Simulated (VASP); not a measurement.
Consider the following.

```
CELL_PARAMETERS angstrom
      3.99473     0.00000     0.00000
     -1.99736     3.45953     0.00000
      0.00000     0.00000     4.89464
ATOMIC_POSITIONS crystal
  Si 0.33333 0.66667 0.25000
  Si 0.66667 0.33333 0.75000
  Ru 0.00000 0.00000 0.00000
  Ru 0.00000 0.00000 0.50000
  Ru 0.33333 0.66667 0.75000
  Ru 0.66667 0.33333 0.25000
```

All values below come from PBE GGA, VASP's PBE PAW potentials (set 64) (plane waves; VASP). Numerical set-up: 300 eV cut-off, 5×5×4 Γ-centred mesh, Gaussian smearing of 0.050 eV, potentials Si Ru_pv.

At this cut-off the stress carries a Pulay error, which pulls relaxed volumes low. Energy and stress use the plane-wave basis of the starting cell.

Problem. The ions, cell shape and volume are relaxed. Predict the relaxed structure.

Solution. 
```
CELL_PARAMETERS angstrom
      4.17284     0.00000     0.00000
     -2.08642     3.61378     0.00000
      0.00000     0.00000     5.31504
ATOMIC_POSITIONS crystal
  Si 0.33333 0.66667 0.25000
  Si 0.66667 0.33333 0.75000
  Ru 0.00000 0.00000 0.00000
  Ru 0.00000 0.00000 0.50000
  Ru 0.33333 0.66667 0.75000
  Ru 0.66667 0.33333 0.25000
```
Space group P6_3/mmc (194), at a tolerance of 0.03 Å.

Problem. How do energy and volume change from the first to the last step?

Solution. The energy (σ→0) changes by -367.5 meV/atom and the volume by +18.5 %, in 12 ionic steps.

The structure was generated: SiRu2 was put into an ordered model structure, which need not be its known phase. This run relaxes it. Symmetry was kept, so distortions that lower it aren't found. The k-mesh is coarse (spacing up to 0.35 per Å, 2π included), so the numbers may not be converged in it. The run is one of a series of settings (EDIFFG = -0.01, IBRION = 2, ISIF = 3, NSW = 50 against the base run), some of them coarse on purpose.
